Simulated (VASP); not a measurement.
Method: LDA (Ceperley-Alder, Perdew-Zunger), VASP's LDA PAW potentials (set 64) (plane waves; VASP 6.6.1).

A VASP calculation is set up with these files.

**KPOINTS**
```
Automatic mesh
0
Gamma
6 6 6
0 0 0
```

File POSCAR:
```
Rb2Te
1.0
  0.0000000000   4.2811050000   4.2811050000
  4.2811050000   0.0000000000   4.2811050000
  4.2811050000   4.2811050000   0.0000000000
Rb Te
2 1
direct
  0.2500000000   0.2500000000   0.2500000000
  0.7500000000   0.7500000000   0.7500000000
  0.0000000000   0.0000000000   0.0000000000
```

INCAR:
```
# general
SYSTEM  = Rb2Te
PREC    = Accurate
ENCUT   = 300
LREAL   = .FALSE.   # projection in real space or not
LASPH   = .TRUE.   # aspherical one-centre terms

# electronic loop
EDIFF   = 1E-6   # SCF stop (eV)
NELM    = 100
ALGO    = Normal
LMAXMIX = 4

# smearing
ISMEAR  = -1   # Fermi-Dirac
SIGMA   = 0.02

# ions
ISIF    = 2   # forces and stress, cell fixed

# output
LWAVE   = .FALSE.
LCHARG  = .FALSE.
```

POTCAR, in this order: Rb_sv Te (LDA.64 set). Program: vasp_std.

Output of the run:

File OUTCAR:
```
 ion  position               nearest neighbor table
   1  0.250  0.250  0.250-   3 3.71   3 3.71   3 3.71   3 3.71   2 4.28   2 4.28   2 4.28   2 4.28
                             2 4.28   2 4.28
   2  0.750  0.750  0.750-   3 3.71   3 3.71   3 3.71   3 3.71   1 4.28   1 4.28   1 4.28   1 4.28
                             1 4.28   1 4.28
   3  0.000  0.000  0.000-   2 3.71   2 3.71   2 3.71   1 3.71   2 3.71   1 3.71   1 3.71   1 3.71
  LATTYP: Found a face centered cubic cell.
 ALAT       =     8.5622100000
 Subroutine PRICEL returns:
 Original cell was already a primitive cell.
 Subroutine GETGRP returns: Found 48 space group operations
The static configuration has the point symmetry O_h .
The dynamic configuration has the point symmetry O_h .
 Subroutine INISYM returns: Found 48 space group operations
 Subroutine IBZKPT returns following result:
 Found     16 irreducible k-points:

 Following reciprocal coordinates:
            Coordinates               Weight
  0.000000  0.000000  0.000000      1.000000
  0.166667  0.000000  0.000000      8.000000
  0.333333  0.000000  0.000000      8.000000
  0.500000  0.000000  0.000000      4.000000
  0.166667  0.166667  0.000000      6.000000
  0.333333  0.166667  0.000000     24.000000
  0.500000  0.166667  0.000000     24.000000
 -0.333333  0.166667  0.000000     24.000000
 -0.166667  0.166667  0.000000     12.000000
  0.333333  0.333333  0.000000      6.000000
  0.500000  0.333333  0.000000     24.000000
 -0.333333  0.333333  0.000000     12.000000
  0.500000  0.500000  0.000000      3.000000
  0.500000  0.333333  0.166667     24.000000
 -0.333333  0.333333  0.166667     24.000000
 -0.333333  0.500000  0.166667     12.000000
   k-points           NKPTS =     16   k-points in BZ     NKDIM =     16   number of bands    NBANDS=     16
   number of dos      NEDOS =    301   number of ions     NIONS =      3
   total plane-waves  NPLWV =  46656
   dimension x,y,z NGX =    36 NGY =   36 NGZ =   36
   dimension x,y,z NGXF=    72 NGYF=   72 NGZF=   72
   ions per type =               2   1
   PREC   = accura    normal or accurate (medium, high low for compatibility)
   ISTART =      0    job   : 0-new  1-cont  2-samecut
   ICHARG =      2    charge: 1-file 2-atom 10-const
   ISPIN  =      1    spin polarized calculation?
   LNONCOLLINEAR =      F non collinear calculations
   LSORBIT =      F    spin-orbit coupling
   INIWAV =      1    electr: 0-lowe 1-rand  2-diag
   ENCUT  =  300.0 eV  22.05 Ry    4.70 a.u.   8.55  8.55  8.55*2*pi/ulx,y,z
   NELM   =    100;   NELMIN=  2; NELMDL= -5     # of ELM steps
   EDIFF  = 0.1E-05   stopping-criterion for ELM
   LREAL  =      F    real-space projection
   NLSPLINE    = F    spline interpolate recip. space projectors
   LMAXMIX     =    4 max onsite mixed and CHGCAR
   VOSKOWN=      0    Vosko Wilk Nusair interpolation
   EDIFFG = 0.1E-04   stopping-criterion for IOM
   NSW    =      0    number of steps for IOM
   NBLOCK =      1;   KBLOCK =      1    inner block; outer block
   IBRION =     -1    ionic relax: 0-MD 1-quasi-New 2-CG
   NFREE  =      0    steps in history (QN), initial steepest desc. (CG)
   ISIF   =      2    stress and relaxation
   ISYM   =      2    0-nonsym 1-usesym 2-fastsym
   TEIN   =    0.0    initial temperature
   TEBEG  =    0.0;   TEEND  =   0.0 temperature during run
   SMASS  =  -3.00    Nose mass-parameter (am)
   PSTRESS=    0.0 pullay stress
   NELECT =      24.0000    total number of electrons
   EFERMI =   0.00;   METHOD = LEGACY
   ISMEAR =    -1;   SIGMA  =   0.02  broadening in eV -4-tet -1-fermi 0-gaus
   IALGO  =     38    algorithm
   LDIAG  =      T    sub-space diagonalisation (order eigenvalues)
   IMIX   =      4    mixing-type and parameters
     AMIX     =   0.40;   BMIX     =  1.00
     AMIX_MAG =   1.60;   BMIX_MAG =  1.00
     AMIN     =   0.10
...
```

OSZICAR:
```
       N       E                     dE             d eps       ncg     rms          rms(c)
DAV:   1     0.114127022730E+03    0.11413E+03   -0.76129E+03   512   0.777E+02
DAV:   2     0.103172482597E+01   -0.11310E+03   -0.11142E+03   608   0.187E+02
DAV:   3    -0.957639108983E+01   -0.10608E+02   -0.10593E+02   872   0.568E+01
DAV:   4    -0.975824122905E+01   -0.18185E+00   -0.18182E+00   696   0.750E+00
DAV:   5    -0.976444161987E+01   -0.62004E-02   -0.62004E-02   816   0.110E+00    0.379E+00
DAV:   6    -0.903996967083E+01    0.72447E+00   -0.15556E+00   560   0.446E+00    0.279E+00
DAV:   7    -0.891466607610E+01    0.12530E+00   -0.10868E+00   552   0.325E+00    0.160E+00
DAV:   8    -0.891737856428E+01   -0.27125E-02   -0.16162E-01   552   0.150E+00    0.342E-01
DAV:   9    -0.891481523903E+01    0.25633E-02   -0.25469E-02   672   0.531E-01    0.215E-01
DAV:  10    -0.891546729073E+01   -0.65205E-03   -0.16530E-03   704   0.142E-01    0.103E-01
DAV:  11    -0.891620935325E+01   -0.74206E-03   -0.71242E-04   528   0.135E-01    0.261E-02
DAV:  12    -0.891620718958E+01    0.21637E-05   -0.83303E-05   744   0.471E-02    0.109E-02
DAV:  13    -0.891622651403E+01   -0.19324E-04   -0.24808E-05   536   0.238E-02    0.981E-03
DAV:  14    -0.891622586972E+01    0.64431E-06   -0.61303E-06   616   0.105E-02
   1 F= -.89162259E+01 E0= -.89162259E+01  d E =-.417630E-10
```

File OUTCAR:
```
------------------------ aborting loop because EDIFF is reached ----------------------------------------
  FORCE on cell =-STRESS in cart. coord.  units (eV):
  Direction    XX          YY          ZZ          XY          YZ          ZX
  --------------------------------------------------------------------------------------
  Total       -1.2401973     -1.2401973     -1.2401973     -0.0000000      0.0000000      0.0000000
  in kB      -12.6620411    -12.6620411    -12.6620411     -0.0000000      0.0000000      0.0000000
  external PRESSURE =     -12.6620411 kB  Pullay stress =       0.0000000 kB
  volume of cell :      156.93
      direct lattice vectors                 reciprocal lattice vectors
     0.000000000  4.281105000  4.281105000    -0.116792277  0.116792277  0.116792277
     4.281105000  0.000000000  4.281105000     0.116792277 -0.116792277  0.116792277
     4.281105000  4.281105000  0.000000000     0.116792277  0.116792277 -0.116792277
  FREE ENERGIE OF THE ION-ELECTRON SYSTEM (eV)
  ---------------------------------------------------
  free  energy   TOTEN  =        -8.9162258697 eV

  energy  without entropy=       -8.9162258697  energy(sigma->0) =       -8.91622587
```
(Selected blocks of OUTCAR.)

At this cut-off the stress carries a Pulay error, which pulls relaxed volumes low.

The structure comes from a computed database's Rb2Te entry (Fm-3m); how it stands against other phases isn't given here. The cell was not relaxed at this level.
